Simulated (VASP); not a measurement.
Here is the system:

```yaml
crystal:
  lattice:
    - [0.00000, 1.91844, 1.91844]
    - [1.91844, 0.00000, 1.91844]
    - [1.91844, 1.91844, 0.00000]
  atoms:
    - { symbol: Pd, position: [0.00000, 0.00000, 0.00000] }
```

The numbers are results of LDA (Ceperley-Alder, Perdew-Zunger), VASP's LDA PAW potentials (set 64) (plane waves; VASP), not measurements. Settings: 480 eV cut-off, 20×20×20 Γ-centred mesh, first-order Methfessel-Paxton smearing of 0.10 eV, potentials Pd.

Each row applies one change to this cell, which was relaxed at other settings and keeps the small stress of the first row; at a fixed cut-off the stress holds a Pulay part, so it need not integrate to ΔE exactly. Stress is in GPa, positive when the cell is compressed.

```json
[
 {"change": "none", "ΔE (meV/atom)": "0.0", "σxx": "0.55", "σyy": "0.55", "σzz": "0.55", "largest shear component, with its sign (GPa)": "0.00", "largest force (eV/Å)": "0.000"},
 {"change": "uniaxial strain of +0.5 % along z", "ΔE (meV/atom)": "0.1", "σxx": "-0.46", "σyy": "-0.46", "σzz": "-0.82", "largest shear component, with its sign (GPa)": "0.00", "largest force (eV/Å)": "0.000"},
 {"change": "uniaxial strain of -0.5 % along z", "ΔE (meV/atom)": "0.6", "σxx": "1.60", "σyy": "1.60", "σzz": "1.95", "largest shear component, with its sign (GPa)": "0.00", "largest force (eV/Å)": "0.000"},
 {"change": "uniaxial strain of +1.0 % along z", "ΔE (meV/atom)": "0.7", "σxx": "-1.43", "σyy": "-1.43", "σzz": "-2.15", "largest shear component, with its sign (GPa)": "0.00", "largest force (eV/Å)": "0.000"},
 {"change": "uniaxial strain of -1.0 % along z", "ΔE (meV/atom)": "1.7", "σxx": "2.70", "σyy": "2.70", "σzz": "3.40", "largest shear component, with its sign (GPa)": "0.00", "largest force (eV/Å)": "0.000"},
 {"change": "uniaxial strain of +1.5 % along z", "ΔE (meV/atom)": "2.0", "σxx": "-2.36", "σyy": "-2.36", "σzz": "-3.44", "largest shear component, with its sign (GPa)": "0.00", "largest force (eV/Å)": "0.000"},
 {"change": "uniaxial strain of -1.5 % along z", "ΔE (meV/atom)": "3.6", "σxx": "3.84", "σyy": "3.84", "σzz": "4.89", "largest shear component, with its sign (GPa)": "0.00", "largest force (eV/Å)": "0.000"},
 {"change": "uniaxial strain of +2.0 % along z", "ΔE (meV/atom)": "3.8", "σxx": "-3.25", "σyy": "-3.25", "σzz": "-4.70", "largest shear component, with its sign (GPa)": "0.00", "largest force (eV/Å)": "0.000"},
 {"change": "uniaxial strain of -2.0 % along z", "ΔE (meV/atom)": "6.1", "σxx": "5.02", "σyy": "5.02", "σzz": "6.43", "largest shear component, with its sign (GPa)": "0.00", "largest force (eV/Å)": "0.000"},
 {"change": "uniaxial strain of +2.5 % along z", "ΔE (meV/atom)": "6.1", "σxx": "-4.11", "σyy": "-4.11", "σzz": "-5.91", "largest shear component, with its sign (GPa)": "0.00", "largest force (eV/Å)": "0.000"},
 {"change": "uniaxial strain of -2.5 % along z", "ΔE (meV/atom)": "9.2", "σxx": "6.26", "σyy": "6.26", "σzz": "8.01", "largest shear component, with its sign (GPa)": "0.00", "largest force (eV/Å)": "0.000"},
 {"change": "uniaxial strain of +3.0 % along z", "ΔE (meV/atom)": "9.0", "σxx": "-4.94", "σyy": "-4.94", "σzz": "-7.08", "largest shear component, with its sign (GPa)": "0.00", "largest force (eV/Å)": "0.000"},
 {"change": "uniaxial strain of -3.0 % along z", "ΔE (meV/atom)": "13.1", "σxx": "7.54", "σyy": "7.54", "σzz": "9.62", "largest shear component, with its sign (GPa)": "0.00", "largest force (eV/Å)": "0.000"}
]
```

Failed runs are left out, and for metals the shear rows, which the mesh's noise covers.

The compound is Pd in the fcc structure.
